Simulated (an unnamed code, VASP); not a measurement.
**BeGa2 in two plane-wave programs**

Aim: how closely do two programs agree when they are given the same cell, functional and k mesh? The cell is generated by rule, not measured, and may not be a known phase. The cell is taken from a series of runs on this material, whose earlier steps may have relaxed, scaled, displaced or heated it; both programs get it as it stands.

Program: the unnamed code. Level of theory: plane waves, with VASP 6.6.1 beside it; LDA. Results are calculated unless marked as measured.

The structure was built from a prototype and need not be the compound's stable phase.

## (1) The starting structure

Symmetry: Fm-3m, No. 225, cubic system. Conventional cell: a = 5.526 Å, b = 5.526 Å, c = 5.526 Å, α = 90.00°, β = 90.00°, γ = 90.00°. Nearest to Be lie 8 Ga at 2.39 Å. Nearest to Ga lie 4 Be at 2.39 Å. Farther neighbours are not listed.

## (2) the unnamed code: zone-centre phonons, LDA

Unnamed-code runs on norm-conserving files, of PseudoDojo where its log says so.

Second derivatives magnify differences that forces hide, and they need a tight electronic threshold.

Input file input.yaml:

```yaml
crystal:
  lattice:
    - [0.0, 2.7634500922, 2.7631454715]
    - [2.7628845838, 0.0, 2.7631454715]
    - [2.7628845838, 2.7634500922, 0.0]
  atoms:
    - { symbol: Be, position: [0.0, 0.0, 0.0] }
    - { symbol: Ga, position: [0.25, 0.25, 0.25] }
    - { symbol: Ga, position: [0.75, 0.75, 0.75] }
kpoints:
  mp_grid: { grid: [14, 14, 14] }
hamiltonian:
  xc: lda
  pseudopotentials: { kind: nc }
scf:
  occupations: { method: methfessel_paxton, width: 0.2 }
output:
  eigenvalues: true
phonons:
  method: dfpt
```

On the command line:

```sh
> dft run input.yaml --threads 8 --pin off --max-ram 14336MiB --backend cpu --events-out ev --progress --plain --runs-dir out
```

What it wrote:

```text
zone centre: on kpoints.mp_grid the ground state, and the responses unless they are solved on pairs of k-points, stand on 428 of the mesh's 2744 k-points, reduced under 4 symmetry operations, with k and −k counted as one. Each operation leaves every solved displacement unchanged or reverses it
Engine: dft, aarch64-unknown-linux-gnu
Pseudopotentials: kind: nc
Pseudopotential: Be, nc, valence charge 4, recommended cutoff 1197.300995 eV (normal), Be.nc.paw (PseudoDojo's, or run here from an input of PseudoDojo's: the run reads no file of this project's for it)
Pseudopotential: Ga, nc, valence charge 13, recommended cutoff 1088.45545 eV (normal), Ga.nc.paw (PseudoDojo's, or run here from an input of PseudoDojo's: the run reads no file of this project's for it)
Functional definition: SPW92
  exchange = slater_x
  correlation = pw_c
Crystal: 3 atoms, lattice volume = 42.194 Å³
Basis set: ecut = 1197.300995 eV, 3943 PW (Γ), exchange–correlation on 90×90×90 points (8 copies of the dense FFT grid, shifted against one another)
Bands: 19, of which v1, the nominal top of the filled ones, is band 15 counted from 1 (14 counted from 0)
Symmetry: 8 space group operations
k-points: 428 of 2744 (irreducible under 4 space group operations, time reversal used)
Non-local potential: Be, projectors of the file, l = 0: 2, l = 1: 2
Non-local potential: Ga, projectors of the file, l = 0: 2, l = 1: 2, l = 2: 2
Initial density: superposition of atomic densities (chi_scale 0.1, normalization cell, long waves kept (reshape's long-wave potential 0.00 eV rms))
Initial wavefunctions: pseudopotential atomic-orbital guess
Functional: x = slater, c = lda
SCF iter   1: F=—  HF=-4532.741193 eV  |F-HF|=—  |Δ(HF+E_count)|=         —  Δρ=5.08e-2  dr2=1.69e0  ethr=3.10e-3  ⟨swp⟩=6.0  Hψ=40949  notcnv=0
preconditioner: auto → Kerker (q_TF=auto, 2.578 Å⁻¹)  [metal: Δε(μ)=0.022 eV  Ē_g=15.285 eV  σ=0.200 eV  W_gap=0.09  n_scr=14 (ndim 8)  ℏωp=30.2 eV  f_vac=0.000  D(μ)=0.78/eV (n_scr^D=0)]
SCF iter   2: F=—  HF=-4532.302181 eV  |F-HF|=—  |Δ(HF+E_count)|=   4.39e-1  S|Δr|=    0.00e0  Δρ=2.83e-2  dr2=5.75e-1  ethr=3.10e-3  ⟨swp⟩=2.0  Hψ=13132  notcnv=0  defer=8
SCF iter   3: F=—  HF=-4532.102221 eV  |F-HF|=—  |Δ(HF+E_count)|=   2.00e-1  S|Δr|=    0.00e0  Δρ=5.16e-3  dr2=1.18e-2  ethr=1.92e-3  ⟨swp⟩=3.2  Hψ=15727  notcnv=0  defer=8
SCF iter   4: F=—  HF=-4532.099754 eV  |F-HF|=—  |Δ(HF+E_count)|=   2.47e-3  S|Δr|=    0.00e0  Δρ=1.90e-3  dr2=1.42e-3  ethr=3.95e-5  ⟨swp⟩=2.8  Hψ=14745  notcnv=0  defer=8
SCF iter   5: F=—  HF=-4532.099645 eV  |F-HF|=—  |Δ(HF+E_count)|=   1.08e-4  S|Δr|=    0.00e0  Δρ=1.22e-3  dr2=2.57e-4  ethr=4.72e-6  ⟨swp⟩=2.1  Hψ=13857  notcnv=0  defer=8
SCF iter   6: F=—  HF=-4532.099539 eV  |F-HF|=—  |Δ(HF+E_count)|=   1.06e-4  S|Δr|=    0.00e0  Δρ=8.31e-5  dr2=1.28e-6  ethr=8.56e-7  ⟨swp⟩=2.0  Hψ=13440  notcnv=0  defer=8
SCF iter   7: F=—  HF=-4532.099479 eV  |F-HF|=—  |Δ(HF+E_count)|=   6.03e-5  S|Δr|=    0.00e0  Δρ=1.06e-5  dr2=3.32e-8  ethr=4.26e-9  ⟨swp⟩=2.0  Hψ=9937  notcnv=0  defer=8
SCF iter   8: F=—  HF=-4532.099479 eV  |F-HF|=—  |Δ(HF+E_count)|=   1.01e-8  S|Δr|=    0.00e0  Δρ=1.93e-6  dr2=1.16e-9  ethr=1.11e-10  ⟨swp⟩=2.1  Hψ=13584  notcnv=0  defer=8
SCF iter   9: F=—  HF=-4532.099479 eV  |F-HF|=—  |Δ(HF+E_count)|=  2.39e-10  S|Δr|=    0.00e0  Δρ=3.02e-7  dr2=1.46e-11  ethr=3.87e-12  ⟨swp⟩=2.3  Hψ=14214  notcnv=0  defer=8
SCF iter  10: F=-4532.099479 eV  HF=-4532.099479 eV  |F-HF|=1.82e-12  |Δ(HF+E_count)|=  9.09e-13  S|Δr|=    0.00e0  Δρ=5.16e-8  dr2=4.36e-13  ethr=1.00e-12  ⟨swp⟩=5.7  Hψ=37416  notcnv=0
SCF 1 converged in 10 iterations: F = -4532.099479 eV  dr2 = 4.36e-13
DFPT response loops at Γ: preconditioner auto → Kerker (q_TF=auto, 2.578 Å⁻¹) (partly filled bands, converged f_vac=0.005); β = 1.00, the filter's whole step (`scf.mixing.beta` (0.50) is not read by the response loops under this deck's `scf.mixing.preconditioner`; to damp them name `kerker` or `kerker_dos`, under which they read `scf.mixing.beta`, and type it under 1.00, their step now; both keys bind the ground state too); Broyden in place of MSR1
SCF converged after 10 iterations
Stability not checked: this state was not tested for a lower state beside it, because cold or Methfessel-Paxton smearing, or corrected tetrahedra, fill the levels in a way that the test cannot read (fill_not_monotonic; see scf.lower_state_search)
Free energy (F): -4532.099479 eV
Harris-Foulkes:  -4532.099479 eV  (|F-HF|=1.82e-12)
Internal energy: -4532.096246 eV  (E = F + TS)
E sigma→0 (E₀):  -4532.098671 eV
Entropy (-TS):   -0.003233 eV (-1.078 meV/atom)
Fermi energy:    11.190771 eV
--- Per-component energies (eV) ---
  E_band       = -200.460577
  E_kinetic    = 3635.393098
  E_local      = -3030.578424  (includes V_loc(G=0)·N_el)
  E_nonlocal   = -2291.765783
  E_hartree    = 1150.529026
  E_xc         = -1183.953737
  E_vxc        = -814.567484  (∫ρ·V_xc dr)
  E_ewald      = -2811.720426
  E_smearing   = -0.003233  (= −TS)
  E_closure    = 0.000000  (closes the sum)
  Σ components = -4532.099479   (vs F -4532.099479, Δ=0.00e0)
--- Band table (eV; the first three rows and the last of 428) ---
  k-point 0: bands = [... 11 lower, -0.5920, 12.5134, 12.5144, 12.5156, 13.3815, 13.3824, 13.3833, 13.5197]
  k-point 1: bands = [... 11 lower, -0.5208, 11.2027, 12.2583, 12.2589, 13.4483, 13.6741, 13.6747, 14.7293]
  k-point 2: bands = [... 11 lower, -0.3069, 9.5676, 11.8667, 11.8668, 13.4602, 14.1007, 14.1012, 16.0717]
  k-point 427: bands = [... 11 lower, 3.4014, 5.3087, 8.1147, 8.1160, 8.3196, 13.3268, 21.5322, 21.5401]
--- Phonons (Γ-DFPT): 6 representative perturbations + reference, on 428 of 2744 k-points (Σ response iterations 21) ---
  k mesh reduced under 4 symmetry operations, with k and −k counted as one. Each operation leaves every solved displacement unchanged or reverses it
  ASR residual: 5.886e-5 → 0.000e0 eV/Å²; symmetrization residual: 1.135e-5 eV/Å²
  ASR residual per site (eV/Å²): 1.46e-5 5.89e-5 5.89e-5
  Γ frequencies (cm⁻¹): 0.00 0.00 0.00 146.59 146.66 146.72 390.33 390.35 390.37
  non-analytic LO–TO correction: not included (Born effective charges unavailable; polar crystals: no LO–TO splitting at Γ)
```

Wall time 94 s (8 threads of Arm Neoverse V2, shared host); peak memory 3.7 GiB.

[end of part 1 of 2]

[Lines on the potential files, build, host, timing and source positions are cut from VASP's logs without a mark.]

[Logs are printed without paths, hosts, clocks, repeated set-up lines and the standing remarks that a program may print on its own settings, such as how far it seeks lower states.]

[Hosts, paths, dates, database ids (printed as entryN), source tags and the programs' standing remarks are cut or masked in the printed files.]

[VASP runs that did not converge can be left out without a line of their own.]
